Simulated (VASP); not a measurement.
# Si (a cell with a defect) in VASP: single point with PBE

Aim: the single point of Si (a cell with a defect) with PBE.

Everything below comes from runs of VASP 6.6.1. Logs are shortened: lines on timing, memory, paths and dates and some standing lists are left out, and cuts for length are marked.

## (1) The cell of the first run

The cell holds a defect, 17 atoms: a = 7.679 Å, b = 7.679 Å, c = 7.679 Å, α = 60.00°, β = 60.00°, γ = 60.00°.

## (2) Single point, PBE

INCAR reads:

```
SYSTEM = Si
PREC = Accurate ; ENCUT = 520
EDIFF = 1E-6 ; ISMEAR = 0
SIGMA = 0.05 ; LREAL = Auto
LASPH = .True. ; NELM = 60
ALGO = Normal ; ISIF = 2
LWAVE = .False. ; LCHARG = .True.
GGA = PE ; LELF = .True.
LVHAR = .True. ; NBANDS = 48
```

KPOINTS reads:

```
Automatic mesh
0
Gamma
  2 2 2
  0 0 0
```

POSCAR reads:

```
Si
1.0
    0.0000000000      5.4300000000      5.4300000000
    5.4300000000      0.0000000000      5.4300000000
    5.4300000000      5.4300000000      0.0000000000
Si
17
Direct
    0.0004984346     -0.0015045120      0.0005144567
    0.1218864641      0.1279623389      0.1219906998
   -0.0068956722      0.0023026703      0.5022973297
    0.1219375691      0.1280125230      0.6281561694
    0.0003593923      0.5003932781      0.0003665746
    0.1250778085      0.6248015654      0.1250172192
    0.0003961326      0.5004412523      0.4987701657
    0.1217218232      0.6221975138      0.6280127993
    0.5021787293      0.0021811234     -0.0065378453
    0.6281591160      0.1279767956      0.1220060773
    0.5023462247      0.0023552486      0.5023471455
    0.6245657459      0.1261069982      0.6249071823
    0.4988480663      0.5004073665      0.0003777164
    0.6280305709      0.6221469613      0.1217756906
    0.5017608656      0.4947183241      0.5017581031
    0.6280613260      0.6222180479      0.6280224678
    0.3745437385     -0.1238400552      0.3749107735
```

Potentials or basis: VASP PAW PBE potentials, release 64 (Si).

Launch:

```
$ cat potpaw_PBE.64/Si/POTCAR > POTCAR
$ mpirun -np 1 vasp_std > vasp.out
```

OUTCAR:

```text
SYSTEM = Si
   PREC = Accurate
   ENCUT = 520
   EDIFF = 1E-6
   ISMEAR = 0
   LREAL = Auto
   LASPH = .True.
   NELM = 60
   ISIF = 2
   GGA = PE

 ion  position               nearest neighbor table
   1  0.000  0.998  0.001-   2 2.33  10 2.33   4 2.33   6 2.34
   2  0.122  0.128  0.122-   1 2.33   5 2.34   9 2.38   3 2.38  17 2.75
   3  0.993  0.002  0.502-  12 2.31   8 2.38   2 2.38   4 2.39  17 2.39
   4  0.122  0.128  0.628-   1 2.33   7 2.34   3 2.39  11 2.39  17 2.74
   5  0.000  0.500  0.000-  14 2.33   8 2.33   2 2.34   6 2.34
   6  0.125  0.625  0.125-   1 2.34   7 2.34  13 2.34   5 2.34
   7  0.000  0.500  0.499-   8 2.33  16 2.33   4 2.34   6 2.34
   8  0.122  0.622  0.628-   7 2.33   5 2.33  15 2.38   3 2.38  17 2.75
   9  0.502  0.002  0.993-  12 2.31  14 2.38   2 2.38  10 2.38  17 2.39
  10  0.628  0.128  0.122-   1 2.33  13 2.34   9 2.38  11 2.38  17 2.74
  11  0.502  0.002  0.502-  12 2.31  16 2.38  10 2.38   4 2.39  17 2.39
  12  0.625  0.126  0.625-  11 2.31   3 2.31   9 2.31  15 2.31
  13  0.499  0.500  0.000-  14 2.33  16 2.33  10 2.34   6 2.34
  14  0.628  0.622  0.122-  13 2.33   5 2.33  15 2.38   9 2.38  17 2.75
  15  0.502  0.495  0.502-  12 2.31  14 2.38   8 2.38  16 2.38  17 2.39
  16  0.628  0.622  0.628-   7 2.33  13 2.33  15 2.38  11 2.38  17 2.75
  17  0.375  0.876  0.375-  11 2.39   3 2.39  15 2.39   9 2.39   4 2.74  10 2.74   2 2.75  16 2.75
                             8 2.75  14 2.75

  LATTYP: Found a face centered cubic cell.
 ALAT       =    10.8600000000

  Lattice vectors:

 A1 = (   0.0000000000,   5.4300000000,   5.4300000000)
 A2 = (   5.4300000000,   0.0000000000,   5.4300000000)
 A3 = (   5.4300000000,   5.4300000000,   0.0000000000)

Analysis of symmetry for initial positions (statically):
=====================================================================
 Subroutine PRICEL returns:
 Original cell was already a primitive cell.

 Routine SETGRP: Setting up the symmetry group for a
 face centered cubic supercell.

 Subroutine GETGRP returns: Found  1 space group operations
 (whereof  1 operations were pure point group operations)
 out of a pool of 48 trial point group operations.

The static configuration has the point symmetry C_1 .

Analysis of symmetry for dynamics (positions and initial velocities):
=====================================================================
 Subroutine PRICEL returns:
 Original cell was already a primitive cell.

 Routine SETGRP: Setting up the symmetry group for a
 face centered cubic supercell.

 Subroutine GETGRP returns: Found  1 space group operations
 (whereof  1 operations were pure point group operations)
 out of a pool of 48 trial point group operations.

The dynamic configuration has the point symmetry C_1 .

 Subroutine INISYM returns: Found  1 space group operations
 (whereof  1 operations are pure point group operations),
 and found     1 'primitive' translations

----------------------------------------------------------------------------------------

                                     Primitive cell

  volume of cell :     320.2060

  direct lattice vectors                    reciprocal lattice vectors
     0.000000000  5.430000000  5.430000000    -0.092081031  0.092081031  0.092081031
     5.430000000  0.000000000  5.430000000     0.092081031 -0.092081031  0.092081031
     5.430000000  5.430000000  0.000000000     0.092081031  0.092081031 -0.092081031

  length of vectors
     7.679179644  7.679179644  7.679179644     0.159489025  0.159489025  0.159489025

  position of ions in fractional coordinates (direct lattice)
     0.000498435  0.998495488  0.000514457
     0.121886464  0.127962339  0.121990700
     0.993104328  0.002302670  0.502297330
     0.121937569  0.128012523  0.628156169
     0.000359392  0.500393278  0.000366575
     0.125077809  0.624801565  0.125017219
[... 9 lines left out ...]
     0.628061326  0.622218048  0.628022468
     0.374543739  0.876159945  0.374910773

  ion indices of the primitive-cell ions
   primitive index   ion index
                 1           1
                 2           2
                 3           3
                 4           4
                 5           5
                 6           6
[... 9 lines left out ...]
                16          16
                17          17

----------------------------------------------------------------------------------------

 KPOINTS: Automatic mesh

Automatic generation of k-mesh.
 Grid dimensions read from file:
 generate k-points for:    2    2    2

 Generating k-lattice:

  Cartesian coordinates                     Fractional coordinates (reciprocal lattice)
    -0.046040516  0.046040516  0.046040516     0.500000000  0.000000000  0.000000000
     0.046040516 -0.046040516  0.046040516     0.000000000  0.500000000  0.000000000
     0.046040516  0.046040516 -0.046040516     0.000000000  0.000000000  0.500000000

  Length of vectors
     0.079744512  0.079744512  0.079744512

  Shift w.r.t. Gamma in fractional coordinates (k-lattice)
     0.000000000  0.000000000  0.000000000

 Subroutine IBZKPT returns following result:
 ===========================================

 Found      8 irreducible k-points:

 Following reciprocal coordinates:
            Coordinates               Weight
  0.000000  0.000000  0.000000      1.000000
  0.500000  0.000000  0.000000      1.000000
  0.000000  0.500000  0.000000      1.000000
  0.000000  0.000000  0.500000      1.000000
  0.500000  0.500000  0.500000      1.000000
  0.500000  0.500000  0.000000      1.000000
  0.000000  0.500000  0.500000      1.000000
  0.500000  0.000000  0.500000      1.000000
   k-points           NKPTS =      8   k-points in BZ     NKDIM =      8   number of bands    NBANDS=     48
   number of dos      NEDOS =    301   number of ions     NIONS =     17
   total plane-waves  NPLWV = 216000
   dimension x,y,z NGX =    60 NGY =   60 NGZ =   60
   dimension x,y,z NGXF=   120 NGYF=  120 NGZF=  120
   ions per type =              17
   NGX,Y,Z   is equivalent  to a cutoff of  12.99, 12.99, 12.99 a.u.
   NGXF,Y,Z  is equivalent  to a cutoff of  25.98, 25.98, 25.98 a.u.
 SYSTEM =  Si
   PREC   = accura    normal or accurate (medium, high low for compatibility)
   ISTART =      0    job   : 0-new  1-cont  2-samecut
   ICHARG =      2    charge: 1-file 2-atom 10-const
   ISPIN  =      1    spin polarized calculation?
   LNONCOLLINEAR =      F non collinear calculations
   LSORBIT =      F    spin-orbit coupling
   LASPH  =      T    aspherical Exc in radial PAW
   ENCUT  =  520.0 eV  38.22 Ry    6.18 a.u.  14.28 14.28 14.28*2*pi/ulx,y,z
   NELM   =     60;   NELMIN=  2; NELMDL= -5     # of ELM steps
   EDIFF  = 0.1E-05   stopping-criterion for ELM
   LREAL  =      T    real-space projection
   EDIFFG = 0.1E-04   stopping-criterion for IOM
   NSW    =      0    number of steps for IOM
   IBRION =     -1    ionic relax: 0-MD 1-quasi-New 2-CG
   NFREE  =      0    steps in history (QN), initial steepest desc. (CG)
   ISIF   =      2    stress and relaxation
   ISYM   =      2    0-nonsym 1-usesym 2-fastsym
   POTIM  = 0.5000    time-step for ionic-motion
   TEBEG  =    0.0;   TEEND  =   0.0 temperature during run
   PSTRESS=    0.0 pullay stress
   NELECT =      68.0000    total number of electrons
   NUPDOWN=      -1.0000    fix difference up-down
   EMIN   =  10.00;   EMAX   =-10.00  energy-range for DOS
   EFERMI =   0.00;   METHOD = LEGACY
   ISMEAR =     0;   SIGMA  =   0.05  broadening in eV -4-tet -1-fermi 0-gaus
   EFERMI_NEDOS =   21; number of points for ismear=-14 and -15
   IALGO  =     38    algorithm
   IMIX   =      4    mixing-type and parameters
     AMIX     =   0.40;   BMIX     =  1.00
     AMIX_MAG =   1.60;   BMIX_MAG =  1.00
  volume/ion in A,a.u.               =      18.84       127.11
  Fermi-wavevector in a.u.,A,eV,Ry     =   0.976715  1.845724 12.979587  0.953973
  Thomas-Fermi vector in A             =   2.107356
   LORBIT       =      0    0 simple, 1 ext, 2 COOP (PROOUT), +10 PAW based schemes
   GGA     = PE    functional components
   LHFCALC =     F    Hartree Fock is set to
   AEXX    =    0.0000 exact exchange contribution
   IVDW    =     0    specifies the selected vdW correction
   LEPSILON=     F    determine dielectric tensor
   LRPA    =     F    only Hartree local field effects (RPA)
 non-spin polarized calculation
 Gauss-broadening in eV      SIGMA  =   0.05
  energy-cutoff  :      520.00
  volume of cell :      320.21
 maximum number of plane-waves:      8646
 NGX is ok and might be reduce to    60
   NGX = 29   NGY = 29   NGZ = 29

 number of electron      68.0000001 magnetization

 Free energy of the ion-electron system (eV)
  ---------------------------------------------------
  ext. energy  EPLUGINS =         0.00000000
  ---------------------------------------------------
  free energy    TOTEN  =       -87.99594077 eV

  energy without entropy =      -87.98599260  energy(sigma->0) =      -87.99096668

 E-fermi :   6.9102     XC(G=0):  -9.6744

 val. band max:        6.6768735406   @ k =   0.0000   0.0000   0.0000
 cond. band min:       6.9259057235   @ k =   0.5000   0.5000   0.0000
 fundamental gap:      0.2490321829
 Fermi energy:         6.9101947726

 k-point     1 :       0.0000    0.0000    0.0000
  band No.  band energies     occupation
      1      -6.3181      2.00000
      2      -3.7726      2.00000
      3      -3.6282      2.00000
      4      -3.6279      2.00000
      5      -3.6270      2.00000
      6      -2.8080      2.00000
[... 38 lines left out ...]
     45       8.1227      0.00000
     46       9.0613      0.00000

 k-point     2 :       0.5000    0.0000    0.0000
  band No.  band energies     occupation
      1      -5.9161      2.00000
      2      -4.9554      2.00000
      3      -3.5719      2.00000
      4      -3.4269      2.00000
      5      -3.4246      2.00000
      6      -2.9555      2.00000
[... 286 lines left out ...]
 k-point     8 :       0.5000    0.0000    0.5000
  band No.  band energies     occupation
      1      -5.7827      2.00000
      2      -4.7239      2.00000
      3      -3.9897      2.00000
      4      -3.8775      2.00000
      5      -3.8772      2.00000
      6      -3.6282      2.00000
[... 38 lines left out ...]
     45      10.1229      0.00000
     46      10.1259      0.00000
 [bands above 46 left out]

------------------------ aborting loop because EDIFF is reached ----------------------------------------

  FORCE on cell =-STRESS in cart. coord.  units (eV):
  Direction    XX          YY          ZZ          XY          YZ          ZX
  --------------------------------------------------------------------------------------
  -------------------------------------------------------------------------------------
  Total       10.6773958     10.6776635     10.6785473      0.0012171      0.0005478     -0.0009759
  in kB       53.4252349     53.4265741     53.4309965      0.0060901      0.0027409     -0.0048828
  external PRESSURE =      53.4276019 kB  Pullay stress =       0.0000000 kB

 VOLUME and BASIS-vectors are now :
 -----------------------------------------------------------------------------
  energy-cutoff  :      520.00
  volume of cell :      320.21
      direct lattice vectors                 reciprocal lattice vectors
     0.000000000  5.430000000  5.430000000    -0.092081031  0.092081031  0.092081031
     5.430000000  0.000000000  5.430000000     0.092081031 -0.092081031  0.092081031
     5.430000000  5.430000000  0.000000000     0.092081031  0.092081031 -0.092081031

 POSITION                                       TOTAL-FORCE (eV/Angst)
 -----------------------------------------------------------------------------------
      5.42462      0.00550      5.42454        -0.006601      0.005638     -0.005778
      1.35725      1.32425      1.35668         0.003655      0.010118      0.003620
      2.73998      8.12003      5.40506         0.000521      0.002855      0.009557
      4.10600      4.07301      1.35723        -0.010449     -0.002723      0.002710
      2.71913      0.00394      2.71909         0.006141      0.011191      0.007400
      4.07152      1.35802      4.07185        -0.000269      0.000217     -0.000100
[... 9 lines left out ...]
      6.78881      6.82054      6.78902         0.000626     -0.011374     -0.000947
      6.79331      4.06954      6.79132        -0.001333      0.000551     -0.000882
 -----------------------------------------------------------------------------------
    total drift:                               -0.006756      0.002435     -0.005760

  FREE ENERGIE OF THE ION-ELECTRON SYSTEM (eV)
  ---------------------------------------------------
  free  energy   TOTEN  =       -87.9959407660 eV

  energy  without entropy=      -87.9859925997  energy(sigma->0) =      -87.99096668
```

It took 6 min on 1 thread of AMD EPYC 7R43 (Zen 3), shared host; peak memory 0.42 GiB.

Results:

- Free energy: -87.9959 eV
- Pressure: 5.3 GPa
- Largest force: 0.015 eV/Å
- Band gap on the k mesh: zero (band 34 reaches 6.93 eV, above the bottom of band 35 at 6.68 eV)

Forces in eV/Å, atoms in the order of the input:
```
Si  -0.007  0.006 -0.006
Si   0.004  0.010  0.004
Si   0.001  0.003  0.010
Si  -0.010 -0.003  0.003
Si   0.006  0.011  0.007
Si   0.000  0.000  0.000
Si  -0.011 -0.006  0.005
Si   0.001  0.001  0.012
Si   0.007 -0.002  0.003
Si   0.004 -0.003 -0.010
Si  -0.002 -0.011 -0.004
Si  -0.002  0.001 -0.002
Si   0.006 -0.007 -0.012
Si   0.013  0.000  0.000
Si  -0.007  0.009 -0.008
Si   0.001 -0.011 -0.001
Si  -0.001  0.001 -0.001
```

Caveat: the k points lie up to 0.50 Å⁻¹ apart.
